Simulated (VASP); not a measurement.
All values below come from PBE GGA, VASP's PBE PAW potentials (set 64) (plane waves; VASP 6.6.1).

VASP ran on this input.

**POSCAR**
```
ZnNi
1.0
  2.8891300000   0.0000000000   0.0000000000
  0.0000000000   2.8891300000   0.0000000000
  0.0000000000   0.0000000000   2.8891300000
Zn Ni
1 1
Cartesian
  1.4445650000   1.4445650000   1.4445650000
  0.0000000000   0.0000000000   0.0000000000
```

### INCAR
```
! general
SYSTEM  = ZnNi
PREC    = Accurate
ENCUT   = 400
LREAL   = .FALSE.
LASPH   = .TRUE.
ADDGRID = .TRUE.

! electronic loop
EDIFF   = 1E-6
NELM    = 100
ALGO    = Normal
LMAXMIX = 4

! smearing
ISMEAR  = 1
SIGMA   = 0.1

! functional
GGA     = PE

! ions
ISIF    = 2

! output
LWAVE   = .FALSE.
LCHARG  = .FALSE.
```

File KPOINTS:
```
kpoints
0
gamma
  11 11 11
```

POTCAR, in this order: Zn Ni (PBE.64 set). Program: vasp_std.

The resulting files:

File OUTCAR:
```
 ion  position               nearest neighbor table
   1  0.500  0.500  0.500-   2 2.50   2 2.50   2 2.50   2 2.50   2 2.50   2 2.50   2 2.50   2 2.50
  LATTYP: Found a simple cubic cell.
 ALAT       =     2.8891300000
 Subroutine PRICEL returns:
 Original cell was already a primitive cell.
 Subroutine GETGRP returns: Found 48 space group operations
The static configuration has the point symmetry O_h .
The dynamic configuration has the point symmetry O_h .
 Subroutine INISYM returns: Found 48 space group operations
 Subroutine IBZKPT returns following result:
 Found     56 irreducible k-points:

 Following reciprocal coordinates:
            Coordinates               Weight
  0.000000  0.000000  0.000000      1.000000
  0.090909  0.000000  0.000000      6.000000
  0.181818  0.000000  0.000000      6.000000
  0.272727  0.000000  0.000000      6.000000
  0.363636  0.000000  0.000000      6.000000
  0.454545  0.000000  0.000000      6.000000
  0.090909  0.090909  0.000000     12.000000
  0.181818  0.090909  0.000000     24.000000
  0.272727  0.090909  0.000000     24.000000
  0.363636  0.090909  0.000000     24.000000
  0.454545  0.090909  0.000000     24.000000
  0.181818  0.181818  0.000000     12.000000
  0.272727  0.181818  0.000000     24.000000
  0.363636  0.181818  0.000000     24.000000
  0.454545  0.181818  0.000000     24.000000
  0.272727  0.272727  0.000000     12.000000
  0.363636  0.272727  0.000000     24.000000
  0.454545  0.272727  0.000000     24.000000
  0.363636  0.363636  0.000000     12.000000
  0.454545  0.363636  0.000000     24.000000
  0.454545  0.454545  0.000000     12.000000
  0.090909  0.090909  0.090909      8.000000
  0.181818  0.090909  0.090909     24.000000
  0.272727  0.090909  0.090909     24.000000
  0.363636  0.090909  0.090909     24.000000
...
```

**OSZICAR**
```
       N       E                     dE             d eps       ncg     rms          rms(c)
DAV:   1     0.826797324462E+02    0.82680E+02   -0.93802E+03  1792   0.186E+03
DAV:   2    -0.562802287467E+01   -0.88308E+02   -0.86021E+02  1687   0.281E+02
DAV:   3    -0.788994399001E+01   -0.22619E+01   -0.22551E+01  2065   0.583E+01
DAV:   4    -0.790759772033E+01   -0.17654E-01   -0.17652E-01  2188   0.416E+00
DAV:   5    -0.790787484325E+01   -0.27712E-03   -0.27712E-03  2115   0.428E-01    0.981E+00
DAV:   6    -0.842866368841E+01   -0.52079E+00   -0.13001E+01  1789   0.663E+01    0.106E+01
DAV:   7    -0.707692993986E+01    0.13517E+01   -0.58854E+00  1849   0.696E+01    0.347E+00
DAV:   8    -0.706411648128E+01    0.12813E-01   -0.20912E-01  1874   0.706E+00    0.142E+00
DAV:   9    -0.705607648837E+01    0.80400E-02   -0.15359E-02  2052   0.185E+00    0.164E-01
DAV:  10    -0.705594797624E+01    0.12851E-03   -0.57277E-04  2336   0.397E-01    0.671E-02
DAV:  11    -0.705594466763E+01    0.33086E-05   -0.36666E-05  2216   0.908E-02    0.209E-02
DAV:  12    -0.705594386462E+01    0.80300E-06   -0.14823E-06  1584   0.131E-02
   1 F= -.70559439E+01 E0= -.70557577E+01  d E =-.558455E-03
```

**OUTCAR**
```
------------------------ aborting loop because EDIFF is reached ----------------------------------------
  FORCE on cell =-STRESS in cart. coord.  units (eV):
  Direction    XX          YY          ZZ          XY          YZ          ZX
  --------------------------------------------------------------------------------------
  Total        0.0178298      0.0178298      0.0178298      0.0000000      0.0000000     -0.0000000
  in kB        1.1845563      1.1845563      1.1845563      0.0000000      0.0000000     -0.0000000
  external PRESSURE =       1.1845563 kB  Pullay stress =       0.0000000 kB
  volume of cell :       24.12
      direct lattice vectors                 reciprocal lattice vectors
     2.889130000  0.000000000  0.000000000     0.346124958  0.000000000  0.000000000
     0.000000000  2.889130000  0.000000000     0.000000000  0.346124958  0.000000000
     0.000000000  0.000000000  2.889130000     0.000000000  0.000000000  0.346124958
 POSITION                                       TOTAL-FORCE (eV/Angst)
 -----------------------------------------------------------------------------------
      1.44457      1.44457      1.44457         0.000000      0.000000      0.000000
      0.00000      0.00000      0.00000         0.000000      0.000000      0.000000
 -----------------------------------------------------------------------------------
    total drift:                               -0.000000      0.000000      0.000000
  FREE ENERGIE OF THE ION-ELECTRON SYSTEM (eV)
  ---------------------------------------------------
  free  energy   TOTEN  =        -7.0559438646 eV

  energy  without entropy=       -7.0553854095  energy(sigma->0) =       -7.05575771
```
(Selected blocks of OUTCAR.)

The structure comes from a computed database's ZnNi entry (Pm-3m); how it stands against other phases isn't given here. The cell was not relaxed at this level. The run is one of a series of settings (ADDGRID = .TRUE. against the base run), some of them coarse on purpose. The run is not spin-polarised, so no magnetic state was tried.
